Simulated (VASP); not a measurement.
The input files of a VASP run:

File KPOINTS:
```
Automatic mesh
0
Gamma
4 4 4
0 0 0
```

### POSCAR
```
NaNbO3
1
    0.0000000000     4.0093400000     0.0000000000
    4.0093400000     0.0000000000     0.0000000000
    0.0000000000     0.0000000000     4.0093400000
Na Nb O
1 1 3
Direct
  0.0000000000   0.0000000000   0.0000000000
  0.5000000000   0.5000000000   0.5000000000
  0.5000000000   0.5000000000   0.0000000000
  0.5000000000   0.0000000000   0.5000000000
  0.0000000000   0.5000000000   0.5000000000
```

**INCAR**
```
SYSTEM = NaNbO3
PREC = Accurate
ENCUT = 520
EDIFF = 1E-6
NELM = 100
ALGO = Normal
LREAL = .FALSE.
LASPH = .TRUE.
ISMEAR = 0
SIGMA = 0.05
GGA = PE
LMAXMIX = 4
LWAVE = .FALSE.
LCHARG = .FALSE.
ISIF = 2
```

POTCAR, in this order: Na_pv Nb_sv O (PBE.64 set). Program: vasp_std.

Does this input run properly? What does VASP do?

There is a fault: the lattice vectors form a left-handed set. VASP stops with an error: ERROR: the triple product of the basis vectors is negative exchange two basis vectors ----> I REFUSE TO CONTINUE WITH THIS SICK JOB ... BYE!!! <----

### standard output
```
 -----------------------------------------------------------------------------
|                                                                             |
|     EEEEEEE  RRRRRR   RRRRRR   OOOOOOO  RRRRRR      ###     ###     ###     |
|     E        R     R  R     R  O     O  R     R     ###     ###     ###     |
|     E        R     R  R     R  O     O  R     R     ###     ###     ###     |
|     EEEEE    RRRRRR   RRRRRR   O     O  RRRRRR       #       #       #      |
|     E        R   R    R   R    O     O  R   R                               |
|     E        R    R   R    R   O     O  R    R      ###     ###     ###     |
|     EEEEEEE  R     R  R     R  OOOOOOO  R     R     ###     ###     ###     |
|                                                                             |
|     ERROR: the triple product of the basis vectors is negative exchange     |
|     two basis vectors                                                       |
|                                                                             |
|       ---->  I REFUSE TO CONTINUE WITH THIS SICK JOB ... BYE!!! <----       |
|                                                                             |
 -----------------------------------------------------------------------------
```

To mend it, correct POSCAR.
POSCAR:
```
NaNbO3
1
    4.0093400000     0.0000000000     0.0000000000
    0.0000000000     4.0093400000     0.0000000000
    0.0000000000     0.0000000000     4.0093400000
Na Nb O
1 1 3
Direct
  0.0000000000   0.0000000000   0.0000000000
  0.5000000000   0.5000000000   0.5000000000
  0.5000000000   0.5000000000   0.0000000000
  0.0000000000   0.5000000000   0.5000000000
  0.5000000000   0.0000000000   0.5000000000
```
The mended run (PBE GGA, plane waves, VASP's PBE PAW potentials (set 64)) converges, and its OSZICAR ends with
```
   1 F= -.38916560E+02 E0= -.38916560E+02  d E =-.224461E-29
```

The structure comes from a computed database's NaNbO3 entry (Pm-3m); how it stands against other phases isn't given here. The cell was not relaxed at this level.
